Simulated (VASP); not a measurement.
# MoSeS in VASP: single point with PBEsol+D4

Aim: the single point of MoSeS with PBEsol+D4.

Everything below comes from runs of VASP 6.6.1. Logs are shortened: lines on timing, memory, paths and dates and some standing lists are left out, and cuts for length are marked.

## 1. The cell of the first run

The cell holds a sheet with vacuum, 3 atoms: a = 3.185 Å, b = 3.185 Å, c = 30.200 Å, α = 90.00°, β = 90.00°, γ = 120.00°.

## 2. Single point, PBEsol+D4

Input file INCAR:

```
SYSTEM = MoSeS
  ALGO = Normal
  DIPOL = 0.5 0.5 0.284
  EDIFF = 1E-6
  ENCUT = 400
  GGA = PS
  GGA_COMPAT = .FALSE.
  IDIPOL = 3
  ISIF = 2
  ISMEAR = 0
  IVDW = 13
  LASPH = .TRUE.
  LCHARG = .FALSE.
  LDIPOL = .TRUE.
  LREAL = .FALSE.
  LWAVE = .FALSE.
  NBANDS = 20
  NELM = 120
  NELMDL = -8
  PREC = Accurate
  SIGMA = 0.03
```

Input file KPOINTS:

```
k-points
0
G
  12 12 1
  0 0 0
```

Input file POSCAR:

```
MoSeS
1.0
    3.1854291507      0.0000000000      0.0000000000
   -1.5927145753      2.7586625665      0.0000000000
    0.0000000000      0.0000000000     30.1999999990
S Mo Se
1 1 1
Direct
    0.6666666667      0.3333333333      0.2314826134
    0.3333333333      0.6666666667      0.2820826932
    0.6666666667      0.3333333333      0.3384214484
```

Potentials or basis: VASP PAW PBE potentials, release 64 (S, Mo_sv, Se).

On the command line:

```
$ cat potpaw_PBE.64/S/POTCAR potpaw_PBE.64/Mo_sv/POTCAR potpaw_PBE.64/Se/POTCAR > POTCAR
$ mpirun -np 1 vasp_std > vasp.out
```

OUTCAR:

```text
SYSTEM = MoSeS
   EDIFF = 1E-6
   ENCUT = 400
   GGA = PS
   ISIF = 2
   ISMEAR = 0
   IVDW = 13
   LASPH = .TRUE.
   LREAL = .FALSE.
   NELM = 120
   NELMDL = -8
   PREC = Accurate

 ion  position               nearest neighbor table
   1  0.667  0.333  0.231-   2 2.39   2 2.39   2 2.39
   2  0.333  0.667  0.282-   1 2.39   1 2.39   1 2.39   3 2.51   3 2.51   3 2.51
   3  0.667  0.333  0.338-   2 2.51   2 2.51   2 2.51

  LATTYP: Found a hexagonal cell.
 ALAT       =     3.1854291507
 C/A-ratio  =     9.4806691878

  Lattice vectors:

 A1 = (   3.1854291507,   0.0000000000,   0.0000000000)
 A2 = (  -1.5927145753,   2.7586625665,   0.0000000000)
 A3 = (   0.0000000000,   0.0000000000,  30.1999999990)

Analysis of symmetry for initial positions (statically):
=====================================================================
 Subroutine PRICEL returns:
 Original cell was already a primitive cell.

 Routine SETGRP: Setting up the symmetry group for a
 hexagonal supercell.

 Subroutine GETGRP returns: Found  6 space group operations
 (whereof  6 operations were pure point group operations)
 out of a pool of 24 trial point group operations.

The static configuration has the point symmetry C_3v.

Analysis of symmetry for dynamics (positions and initial velocities):
=====================================================================
 Subroutine PRICEL returns:
 Original cell was already a primitive cell.

 Routine SETGRP: Setting up the symmetry group for a
 hexagonal supercell.

 Subroutine GETGRP returns: Found  6 space group operations
 (whereof  6 operations were pure point group operations)
 out of a pool of 24 trial point group operations.

The dynamic configuration has the point symmetry C_3v.

 Subroutine INISYM returns: Found  6 space group operations
 (whereof  6 operations are pure point group operations),
 and found     1 'primitive' translations

----------------------------------------------------------------------------------------

                                     Primitive cell

  volume of cell :     265.3832

  direct lattice vectors                    reciprocal lattice vectors
     3.185429151  0.000000000  0.000000000     0.313929443  0.181247249  0.000000000
    -1.592714575  2.758662566  0.000000000     0.000000000  0.362494497  0.000000000
     0.000000000  0.000000000 30.199999999     0.000000000  0.000000000  0.033112583

  length of vectors
     3.185429151  3.185429151 30.199999999     0.362494497  0.362494497  0.033112583

  position of ions in fractional coordinates (direct lattice)
     0.666666667  0.333333333  0.231482613
     0.333333333  0.666666667  0.282082693
     0.666666667  0.333333333  0.338421448

  ion indices of the primitive-cell ions
   primitive index   ion index
                 1           1
                 2           2
                 3           3

----------------------------------------------------------------------------------------

 KPOINTS: k-points

Automatic generation of k-mesh.
 Grid dimensions read from file:
 generate k-points for:   12   12    1

 Generating k-lattice:

  Cartesian coordinates                     Fractional coordinates (reciprocal lattice)
     0.026160787  0.015103937  0.000000000     0.083333333  0.000000000  0.000000000
     0.000000000  0.030207875  0.000000000     0.000000000  0.083333333  0.000000000
     0.000000000  0.000000000  0.033112583     0.000000000  0.000000000  1.000000000

  Length of vectors
     0.030207875  0.030207875  0.033112583

  Shift w.r.t. Gamma in fractional coordinates (k-lattice)
     0.000000000  0.000000000  0.000000000

 Subroutine IBZKPT returns following result:
 ===========================================

 Found     19 irreducible k-points:

 Following reciprocal coordinates:
            Coordinates               Weight
  0.000000  0.000000  0.000000      1.000000
  0.083333  0.000000  0.000000      6.000000
  0.166667 -0.000000  0.000000      6.000000
  0.250000 -0.000000  0.000000      6.000000
  0.333333  0.000000  0.000000      6.000000
  0.416667  0.000000  0.000000      6.000000
[... 11 lines left out ...]
  0.333333  0.250000  0.000000     12.000000
  0.333333  0.333333  0.000000      2.000000
   k-points           NKPTS =     19   k-points in BZ     NKDIM =     19   number of bands    NBANDS=     20
   number of dos      NEDOS =    301   number of ions     NIONS =      3
   total plane-waves  NPLWV = 115200
   dimension x,y,z NGX =    24 NGY =   24 NGZ =  200
   dimension x,y,z NGXF=    48 NGYF=   48 NGZF=  400
   ions per type =               1   1   1
   NGX,Y,Z   is equivalent  to a cutoff of  12.53, 12.53, 11.01 a.u.
   NGXF,Y,Z  is equivalent  to a cutoff of  25.05, 25.05, 22.02 a.u.
 SYSTEM =  MoSeS
   PREC   = accura    normal or accurate (medium, high low for compatibility)
   ISTART =      0    job   : 0-new  1-cont  2-samecut
   ICHARG =      2    charge: 1-file 2-atom 10-const
   ISPIN  =      1    spin polarized calculation?
   LNONCOLLINEAR =      F non collinear calculations
   LSORBIT =      F    spin-orbit coupling
   LASPH  =      T    aspherical Exc in radial PAW
   ENCUT  =  400.0 eV  29.40 Ry    5.42 a.u.   5.19  5.19 49.25*2*pi/ulx,y,z
   NELM   =    120;   NELMIN=  2; NELMDL= -8     # of ELM steps
   EDIFF  = 0.1E-05   stopping-criterion for ELM
   LREAL  =      F    real-space projection
   EDIFFG = 0.1E-04   stopping-criterion for IOM
   NSW    =      0    number of steps for IOM
   IBRION =     -1    ionic relax: 0-MD 1-quasi-New 2-CG
   NFREE  =      0    steps in history (QN), initial steepest desc. (CG)
   ISIF   =      2    stress and relaxation
   ISYM   =      2    0-nonsym 1-usesym 2-fastsym
   POTIM  = 0.5000    time-step for ionic-motion
   TEBEG  =    0.0;   TEEND  =   0.0 temperature during run
   PSTRESS=    0.0 pullay stress
   NELECT =      26.0000    total number of electrons
   NUPDOWN=      -1.0000    fix difference up-down
   EMIN   =  10.00;   EMAX   =-10.00  energy-range for DOS
   EFERMI =   0.00;   METHOD = LEGACY
   ISMEAR =     0;   SIGMA  =   0.03  broadening in eV -4-tet -1-fermi 0-gaus
   EFERMI_NEDOS =   21; number of points for ismear=-14 and -15
   IALGO  =     38    algorithm
   IMIX   =      4    mixing-type and parameters
     AMIX     =   0.40;   BMIX     =  1.00
     AMIX_MAG =   1.60;   BMIX_MAG =  1.00
  volume/ion in A,a.u.               =      88.46       596.96
  Fermi-wavevector in a.u.,A,eV,Ry     =   0.754701  1.426178  7.749514  0.569573
  Thomas-Fermi vector in A             =   1.852428
   LORBIT       =      0    0 simple, 1 ext, 2 COOP (PROOUT), +10 PAW based schemes
   GGA     = PS    functional components
   LHFCALC =     F    Hartree Fock is set to
   AEXX    =    0.0000 exact exchange contribution
   IVDW    =    13    specifies the selected vdW correction
   LEPSILON=     F    determine dielectric tensor
   LRPA    =     F    only Hartree local field effects (RPA)
 non-spin polarized calculation
 Gauss-broadening in eV      SIGMA  =   0.03
  energy-cutoff  :      400.00
  volume of cell :      265.38
 maximum number of plane-waves:      4859
 NGX is ok and might be reduce to    24
   NGX = 11   NGY = 11   NGZ = 99

 number of electron      26.0000000 magnetization

 dipolmoment           0.000000      0.000000     -0.034368 electrons x Angstroem

 Free energy of the ion-electron system (eV)
  ---------------------------------------------------
  ext. energy  EPLUGINS =         0.00000000
  ---------------------------------------------------
  free energy    TOTEN  =       -22.47686313 eV

  energy without entropy =      -22.47686313  energy(sigma->0) =      -22.47686313

 E-fermi :  -2.9074     XC(G=0):  -2.6536

 val. band max:       -3.0853192882   @ k =   0.3333   0.3333   0.0000
 cond. band min:      -1.3506312196   @ k =   0.1667   0.1667   0.0000
 fundamental gap:      1.7346880686
 Fermi energy:        -2.9074485839

 k-point     1 :       0.0000    0.0000    0.0000
  band No.  band energies     occupation
      1     -63.7282      2.00000
      2     -37.9600      2.00000
      3     -37.6966      2.00000
      4     -37.6966      2.00000
      5     -17.5186      2.00000
      6     -16.1415      2.00000
[... 12 lines left out ...]
     19       2.4117      0.00000
     20       2.5659      0.00000

 k-point     2 :       0.0833    0.0000    0.0000
  band No.  band energies     occupation
      1     -63.7256      2.00000
      2     -37.9548      2.00000
      3     -37.7224      2.00000
      4     -37.7024      2.00000
      5     -17.4118      2.00000
      6     -16.0884      2.00000
[... 12 lines left out ...]
     19       2.5616      0.00000
     20       2.7225      0.00000

 k-point     3 :       0.1667   -0.0000    0.0000
  band No.  band energies     occupation
      1     -63.7187      2.00000
      2     -37.9405      2.00000
      3     -37.7925      2.00000
      4     -37.7184      2.00000
      5     -17.1060      2.00000
      6     -15.9372      2.00000
[... 12 lines left out ...]
     19       2.9759      0.00000
     20       3.1265      0.00000

 k-point     4 :       0.2500   -0.0000    0.0000
  band No.  band energies     occupation
      1     -63.7092      2.00000
      2     -37.9209      2.00000
      3     -37.8871      2.00000
      4     -37.7402      2.00000
      5     -16.6468      2.00000
      6     -15.7134      2.00000
[... 314 lines left out ...]
 k-point    18 :       0.3333    0.2500    0.0000
  band No.  band energies     occupation
      1     -63.6867      2.00000
      2     -38.0076      2.00000
      3     -37.8923      2.00000
      4     -37.8742      2.00000
      5     -15.2910      2.00000
      6     -15.0217      2.00000
[... 12 lines left out ...]
     19       4.8929      0.00000
     20       5.9990      0.00000

 k-point    19 :       0.3333    0.3333    0.0000
  band No.  band energies     occupation
      1     -63.6855      2.00000
      2     -37.9794      2.00000
      3     -37.9360      2.00000
      4     -37.8716      2.00000
      5     -15.2067      2.00000
      6     -14.9658      2.00000
[... 12 lines left out ...]
     19       4.0986      0.00000
     20       6.3754      0.00000

------------------------ aborting loop because EDIFF is reached ----------------------------------------

 vacuum level on the upper side and lower side of the slab       (xc-potential included)        -0.355         0.338

  DFT-D4 for vdW energy calculation

  Edisp (eV):   -0.54112

  FORCE on cell =-STRESS in cart. coord.  units (eV):
  Direction    XX          YY          ZZ          XY          YZ          ZX
  --------------------------------------------------------------------------------------
  -------------------------------------------------------------------------------------
  Total      -0.04083    -0.04083    -0.02725    -0.00000     0.00000    -0.00000
  in kB      -0.24648    -0.24648    -0.16452    -0.00000     0.00000    -0.00000
  external pressure =       -0.22 kB  Pullay stress =        0.00 kB

 VOLUME and BASIS-vectors are now :
 -----------------------------------------------------------------------------
  energy-cutoff  :      400.00
  volume of cell :      265.38
      direct lattice vectors                 reciprocal lattice vectors
     3.185429151  0.000000000  0.000000000     0.313929443  0.181247249  0.000000000
    -1.592714575  2.758662566  0.000000000     0.000000000  0.362494497  0.000000000
     0.000000000  0.000000000 30.199999999     0.000000000  0.000000000  0.033112583

 POSITION                                       TOTAL-FORCE (eV/Angst)
 -----------------------------------------------------------------------------------
      1.59271      0.91955      6.99077        -0.000000     -0.000000     -0.001347
     -0.00000      1.83911      8.51890         0.000000      0.000000     -0.043508
      1.59271      0.91955     10.22033         0.000000      0.000000      0.044855
 -----------------------------------------------------------------------------------
    total drift:                                0.000000     -0.000000      0.000375

  FREE ENERGIE OF THE ION-ELECTRON SYSTEM (eV)
  ---------------------------------------------------
  free  energy   TOTEN  =       -23.0179800278 eV

  energy  without entropy=      -23.0179800278  energy(sigma->0) =      -23.01798003

 vacuum level on the upper side and lower side of the slab         2.202         2.910
```

Wall time 2.4 min (1 thread of Intel Xeon 8481C, shared host); peak memory 0.34 GiB.

Results:

```
Free energy                : -23.0180 eV
Largest force              : 0.045 eV/Å
Band gap on the k mesh     : 1.73 eV (least direct gap 1.76 eV)
Dispersion energy per atom : -0.180 eV
```

Forces on the atoms (eV/Å):
```
S    0.000  0.000 -0.001
Mo   0.000  0.000 -0.044
Se   0.000  0.000  0.045
```

Caveat: the PAW data sets were made with another functional, which shifts forces and pressure a little.
